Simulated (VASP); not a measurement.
# Vacuum and the quasiparticle gap of a sheet of GaS

Wanted: the quasiparticle gap of a sheet of GaS, and how far the repeats disturb it.

Program: VASP 6.6.1. Level of theory: PBE; plane waves and PAW (Ga_d, S), in the first sound run; inputs show where later runs differ. Results are calculated unless marked as measured.

## 1. Set-up

The cell holds 4 atoms: 2 Ga and 2 S. Cell: a = 3.477 Å, b = 3.477 Å, c = 12.000 Å, α = 90.0°, β = 90.0°, γ = 120.0°. Vacuum lies along c.

Structure file:

```
Ga S
1.0
     3.47711    0.00000    0.00000
    -1.73855    3.01126    0.00000
     0.00000    0.00000   12.00000
Ga S
2 2
Direct
  0.33333 0.66667 0.60167
  0.33333 0.66667 0.39833
  0.66667 0.33333 0.67869
  0.66667 0.33333 0.32131
```

## 2. Relaxation

The atoms are relaxed first inside the given cell, which is kept (ISIF = 2), since band edges depend on the positions.

INCAR reads:

```
SYSTEM = GaS
PREC = Accurate
ENCUT = 400
EDIFF = 1E-06
NELM = 100
ISMEAR = 0
SIGMA = 0.05
LREAL = .FALSE.
ALGO = Normal
GGA = PE
NBANDS = 25
LWAVE = .FALSE.
LCHARG = .FALSE.
KPAR = 4
IBRION = 2
NSW = 60
ISIF = 2
EDIFFG = -0.01
```

POSCAR reads:

```
GaS
1.0
    3.4771060000      0.0000000000      0.0000000000
   -1.7385530000      3.0112621277      0.0000000000
    0.0000000000      0.0000000000     12.0000000000
Ga S
2 2
Direct
    0.3333333333      0.6666666667      0.6016666667
    0.3333333333      0.6666666667      0.3983333332
    0.6666666667      0.3333333333      0.6786911667
    0.6666666667      0.3333333333      0.3213088333
```

KPOINTS reads:

```
Automatic mesh
0
Gamma
7 7 1
0 0 0
```

The projector-augmented-wave data sets are Ga_d and S (PBE family, release 64).

The run is started by

```console
> mpirun -np 8 vasp_std
```

Output:

```text
[banner, memory and clock lines left out]
running    8 mpi-ranks, on    1 nodes
 distrk:  each k-point on    2 cores,    4 groups
 distr:  one band on    1 cores,    2 groups

 POSCAR found type information on POSCAR GaS
 POSCAR found :  2 types and       4 ions
|                                                                             |
|           W    W    AA    RRRRR   N    N  II  N    N   GGGG   !!!           |
|           W    W   A  A   R    R  NN   N  II  NN   N  G    G  !!!           |
|           W    W  A    A  R    R  N N  N  II  N N  N  G       !!!           |
|           W WW W  AAAAAA  RRRRR   N  N N  II  N  N N  G  GGG   !            |
|           WW  WW  A    A  R   R   N   NN  II  N   NN  G    G                |
|           W    W  A    A  R    R  N    N  II  N    N   GGGG   !!!           |
|                                                                             |
|     For optimal performance we recommend to set                             |
|       NCORE = 2 up to number-of-cores-per-socket                            |
|     NCORE specifies how many cores store one orbital (NPAR=cpu/NCORE).      |
|     This setting can greatly improve the performance of VASP for DFT.       |
|     The default, NCORE=1 might be grossly inefficient on modern             |
|     multi-core architectures or massively parallel machines. Do your        |
|     Unfortunately you need to use the default for GW and RPA                |
|     calculations (for HF NCORE is supported but not extensively tested      |
|     yet).                                                                   |
|                                                                             |

 LDA part: xc-table for (Slater+PW92), standard interpolation
|                                                                             |
|           W    W    AA    RRRRR   N    N  II  N    N   GGGG   !!!           |
|           W    W   A  A   R    R  NN   N  II  NN   N  G    G  !!!           |
|           W    W  A    A  R    R  N N  N  II  N N  N  G       !!!           |
|           W WW W  AAAAAA  RRRRR   N  N N  II  N  N N  G  GGG   !            |
|           WW  WW  A    A  R   R   N   NN  II  N   NN  G    G                |
|           W    W  A    A  R    R  N    N  II  N    N   GGGG   !!!           |
|                                                                             |
|     The number of bands has been changed from the values supplied in        |
|     The orbitals not found in the WAVECAR file will be initialized with     |
|     random numbers, which is usually adequate. For correlated               |
|     calculations, however, you should redo the groundstate calculation.     |
|     I found NBANDS = 25. Now, NBANDS = 26.                                  |
|                                                                             |

 POSCAR, INCAR and KPOINTS ok, starting setup
 FFT: planning ... GRIDC
 FFT: planning ... GRID_SOFT
 FFT: planning ... GRID
 WAVECAR not read
 entering main loop
       N       E                     dE             d eps       ncg     rms          rms(c)
DAV:   1     0.293941672699E+03    0.29394E+03   -0.16335E+04   418   0.161E+03
DAV:   2     0.232111688535E+02   -0.27073E+03   -0.26370E+03   456   0.408E+02
DAV:   3    -0.147750127008E+02   -0.37986E+02   -0.37732E+02   528   0.133E+02
DAV:   4    -0.165103898461E+02   -0.17354E+01   -0.17297E+01   558   0.291E+01
DAV:   5    -0.165468366567E+02   -0.36447E-01   -0.36419E-01   578   0.380E+00    0.112E+01
DAV:   6    -0.160390161816E+02    0.50782E+00   -0.90058E-01   596   0.159E+01    0.709E+00
DAV:   7    -0.159779040181E+02    0.61112E-01   -0.77128E-01   540   0.601E+00    0.116E+00
DAV:   8    -0.159705052463E+02    0.73988E-02   -0.15357E-01   510   0.530E+00    0.148E+00
DAV:   9    -0.159711362146E+02   -0.63097E-03   -0.12829E-02   526   0.110E+00    0.486E-01
DAV:  10    -0.159705058644E+02    0.63035E-03   -0.18102E-03   630   0.608E-01    0.501E-01
DAV:  11    -0.159704929562E+02    0.12908E-04   -0.19530E-03   436   0.270E-01    0.486E-02
DAV:  12    -0.159705478114E+02   -0.54855E-04   -0.17953E-04   502   0.976E-02    0.466E-02
DAV:  13    -0.159706658106E+02   -0.11800E-03   -0.18839E-04   432   0.251E-01    0.665E-02
DAV:  14    -0.159706631643E+02    0.26462E-05   -0.70079E-05   510   0.150E-01    0.542E-02
DAV:  15    -0.159706690009E+02   -0.58366E-05   -0.18292E-05   464   0.477E-02    0.222E-02
DAV:  16    -0.159706713653E+02   -0.23644E-05   -0.45786E-06   386   0.265E-02    0.512E-03
DAV:  17    -0.159706712801E+02    0.85215E-07   -0.14806E-06   456   0.102E-02
   1 F= -.15970671E+02 E0= -.15970671E+02  d E =-.159707E+02
 curvature:   0.00 expect dE= 0.000E+00 dE for cont linesearch  0.000E+00
 trial: gam= 0.00000 g(F)=  0.884E+00 g(S)=  0.000E+00 ort = 0.000E+00 (trialstep = 0.100E+01)
 search vector abs. value=  0.884E+00
 bond charge predicted
       N       E                     dE             d eps       ncg     rms          rms(c)
DAV:   1    -0.159498779933E+02    0.20793E-01   -0.99341E+01   560   0.712E+01    0.386E+00
DAV:   2    -0.163057607856E+02   -0.35588E+00   -0.40279E+00   480   0.135E+01    0.200E+00
DAV:   3    -0.163121490726E+02   -0.63883E-02   -0.15652E-01   696   0.308E+00    0.222E+00
DAV:   4    -0.163125303045E+02   -0.38123E-03   -0.79570E-03   470   0.612E-01    0.206E+00
DAV:   5    -0.163100496715E+02    0.24806E-02   -0.10853E-02   604   0.152E+00    0.137E+00
DAV:   6    -0.163105382510E+02   -0.48858E-03   -0.57160E-03   484   0.470E-01    0.630E-01
DAV:   7    -0.163098855518E+02    0.65270E-03   -0.24017E-03   514   0.611E-01    0.321E-01
DAV:   8    -0.163096934620E+02    0.19209E-03   -0.54948E-04   554   0.210E-01    0.112E-01
DAV:   9    -0.163096612725E+02    0.32190E-04   -0.10606E-04   620   0.138E-01    0.496E-02
DAV:  10    -0.163096663742E+02   -0.51017E-05   -0.62167E-05   534   0.614E-02    0.471E-02
DAV:  11    -0.163096695753E+02   -0.32011E-05   -0.87856E-06   532   0.195E-02    0.450E-02
DAV:  12    -0.163096638210E+02    0.57543E-05   -0.72826E-06   554   0.379E-02    0.206E-02
DAV:  13    -0.163096624084E+02    0.14126E-05   -0.32534E-06   442   0.179E-02    0.421E-03
DAV:  14    -0.163096623162E+02    0.92202E-07   -0.40715E-07   244   0.453E-03
   2 F= -.16309662E+02 E0= -.16309662E+02  d E =-.338991E+00
[... from here on, the cycles between the ionic steps are left out ...]
   3 F= -.16335340E+02 E0= -.16335340E+02  d E =-.364669E+00
   4 F= -.16435489E+02 E0= -.16435489E+02  d E =-.100149E+00
   5 F= -.16512437E+02 E0= -.16512437E+02  d E =-.177097E+00
   6 F= -.16512682E+02 E0= -.16512682E+02  d E =-.177342E+00
   7 F= -.16512658E+02 E0= -.16512658E+02  d E =-.177318E+00
   8 F= -.16512680E+02 E0= -.16512680E+02  d E =-.222204E-04
   9 F= -.16512803E+02 E0= -.16512803E+02  d E =-.145123E-03
 curvature:  -0.41 expect dE=-0.113E-04 dE for cont linesearch -0.371E-09
 trial: gam=-0.05685 g(F)=  0.274E-04 g(S)=  0.000E+00 ort = 0.657E-06 (trialstep = 0.122E+01)
 search vector abs. value=  0.289E-04
 bond charge predicted
       N       E                     dE             d eps       ncg     rms          rms(c)
DAV:   1    -0.165128106843E+02   -0.76947E-05   -0.38075E-03   428   0.362E-01    0.240E-02
DAV:   2    -0.165128302062E+02   -0.19522E-04   -0.21761E-04   530   0.938E-02    0.740E-03
DAV:   3    -0.165128304041E+02   -0.19782E-06   -0.65704E-06   540   0.163E-02
  10 F= -.16512830E+02 E0= -.16512830E+02  d E =-.273734E-04
 trial-energy change:   -0.000027  1 .order   -0.000027   -0.000034   -0.000020
 step:   3.0539(harm=  3.0539)  dis= 0.00212  next Energy=   -16.512845 (dE=-0.418E-04)
 reached required accuracy - stopping structural energy minimisation
```

Run time: 14 s. Hardware: 8 MPI ranks of Intel Xeon Platinum 8559C (Emerald Rapids), shared host; peak memory 1.6 GiB; 1.7 min of CPU time.

The logs omit lines about the potential files and the build; timing stands in the text.

Parts of OUTCAR (step 2):

```text
ion  position               nearest neighbor table
   1  0.333  0.667  0.602-   3 2.21   3 2.21   3 2.21   2 2.44
   2  0.333  0.667  0.398-   4 2.21   4 2.21   4 2.21   1 2.44
   3  0.667  0.333  0.679-   1 2.21   1 2.21   1 2.21
   4  0.667  0.333  0.321-   2 2.21   2 2.21   2 2.21

  LATTYP: Found a hexagonal cell.
 ALAT       =     3.4771060000
 C/A-ratio  =     3.4511458667

 Subroutine GETGRP returns: Found 12 space group operations
 (whereof 12 operations were pure point group operations)

The static configuration has the point symmetry D_3h.

 Found      8 irreducible k-points:

   k-points           NKPTS =      8   k-points in BZ     NKDIM =      8   number of bands    NBANDS=     26

   dimension x,y,z NGX =    24 NGY =   24 NGZ =   80
   dimension x,y,z NGXF=    48 NGYF=   48 NGZF=  160

   ENCUT  =  400.0 eV  29.40 Ry    5.42 a.u.   5.67  5.67 19.57*2*pi/ulx,y,z

   NELECT =      38.0000    total number of electrons

 k-points in reciprocal lattice and weights: Automatic mesh
   0.00000000  0.00000000  0.00000000       0.020
   0.14285714  0.00000000  0.00000000       0.122
   0.28571429 -0.00000000  0.00000000       0.122
   0.42857143  0.00000000  0.00000000       0.122
   0.14285714  0.14285714  0.00000000       0.122
   0.28571429  0.14285714  0.00000000       0.245
   0.42857143  0.14285714  0.00000000       0.122
   0.28571429  0.28571429  0.00000000       0.122

 average (electrostatic) potential at core
       1 -69.3333       2 -69.3333       3 -90.5802       4 -90.5802

 E-fermi :   0.2138

 k-point     1 :       0.0000    0.0000    0.0000
  band No.  band energies     occupation
    ...
     15      -0.2638      2.00000
     16      -0.2638      2.00000
     17      -0.1953      2.00000
     18      -0.1842      2.00000
     19      -0.1842      2.00000
     20       3.3611      0.00000
     21       4.5267      0.00000
     22       5.7646      0.00000
     23       6.1137      0.00000
     24       6.1137      0.00000
    ...

 k-point     2 :       0.1429    0.0000    0.0000
  band No.  band energies     occupation
    ...
     15      -1.5805      2.00000
     16      -1.4341      2.00000
     17      -0.5978      2.00000
     18      -0.4863      2.00000
     19      -0.0713      2.00000
     20       4.0806      0.00000
     21       4.7179      0.00000
     22       5.7866      0.00000
     23       6.2338      0.00000
     24       6.3512      0.00000
    ...

 k-point     3 :       0.2857   -0.0000    0.0000
  band No.  band energies     occupation
    ...
     15      -3.2448      2.00000
     16      -2.2620      2.00000
     17      -1.2159      2.00000
     18      -1.0542      2.00000
     19      -0.1385      2.00000
     20       3.3167      0.00000
     21       3.9376      0.00000
     22       5.5412      0.00000
     23       5.8268      0.00000
     24       6.5719      0.00000
    ...

  Total        3.2507133      3.2507133     -0.0890529      0.0000000      0.0000000      0.0000000
  in kB       41.4516207     41.4516207     -1.1355622      0.0000000      0.0000000      0.0000000
  external PRESSURE =      27.2558931 kB  Pullay stress =       0.0000000 kB

  energy-cutoff  :      400.00
  volume of cell :      125.65
      direct lattice vectors                 reciprocal lattice vectors
     3.477106000  0.000000000  0.000000000     0.287595489  0.166043333  0.000000000
    -1.738553000  3.011262128  0.000000000     0.000000000  0.332086666  0.000000000
     0.000000000  0.000000000 12.000000000     0.000000000  0.000000000  0.083333333

 POSITION                                       TOTAL-FORCE (eV/Angst)
 -----------------------------------------------------------------------------------
     -0.00000      2.00751      7.23225         0.000000      0.000000      0.005602
     -0.00000      2.00751      4.76775         0.000000      0.000000     -0.005602
      1.73855      1.00375      8.38627        -0.000000      0.000000      0.008078
      1.73855      1.00375      3.61373        -0.000000      0.000000     -0.008078
 -----------------------------------------------------------------------------------
    total drift:                                0.000002     -0.000001      0.000001

  FREE ENERGIE OF THE ION-ELECTRON SYSTEM (eV)
  ---------------------------------------------------
  free  energy   TOTEN  =       -16.5128304041 eV

  energy  without entropy=      -16.5128304041  energy(sigma->0) =      -16.51283040

 reached required accuracy - stopping structural energy minimisation

[... 3 further parts left out ...]
```

The run keeps the 12 symmetry operations of its start, so it cannot find a distortion of lower symmetry.

Relaxation path:

```tsv
step	energy less that of the first step (eV)	largest force (eV/Å)
1	0.0000	2.3142
2	-0.3390	1.7439
3	-0.3647	0.8880
4	-0.4648	0.5155
5	-0.5418	0.0621
6	-0.5420	0.0559
7	-0.5420	0.0646
8	-0.5420	0.0417
9	-0.5421	0.0123
10	-0.5422	0.0081
```

The atoms that moved most (Å):

```tsv
atom	dx	dy	dz	length
S4	0.000	0.000	-0.242	0.242
S3	0.000	0.000	0.242	0.242
Ga1	0.000	0.000	0.012	0.012
Ga2	0.000	0.000	-0.012	0.012
```

The relaxed structure:

```xyz
4
Lattice="3.4771 0.0000 0.0000 -1.7386 3.0113 0.0000 0.0000 0.0000 12.0000" Properties=species:S:1:pos:R:3
Ga    0.0000    2.0075    7.2322
Ga    0.0000    2.0075    4.7678
S     1.7386    1.0038    8.3863
S     1.7386    1.0038    3.6137
```

This step gave:

* free energy (TOTEN): -16.51 eV
* Fermi energy: 0.2138 eV

At PBE, with these data sets, the largest force is down to 0.0081 eV/Å. The lattice constant was typed and isn't relaxed: the sheet is compressed, by 5.0 N/m.

(Part 1 of 5 ends here.)

[Lines on the potential files, build, host, timing and source positions are cut from VASP's logs without a mark.]

[Logs are printed without paths, hosts, clocks, repeated set-up lines and the standing remarks that a program may print on its own settings, such as how far it seeks lower states.]

[Hosts, paths, dates, database ids (printed as entryN), source tags and the programs' standing remarks are cut or masked in the printed files.]

[Pressures printed for these runs are not shown converged in the cutoff: they can be off by several GPa and have the wrong sign.]

[In band tables of VASP the shares of atoms and orbitals are scaled to a sum of 1 inside the atoms' spheres.]
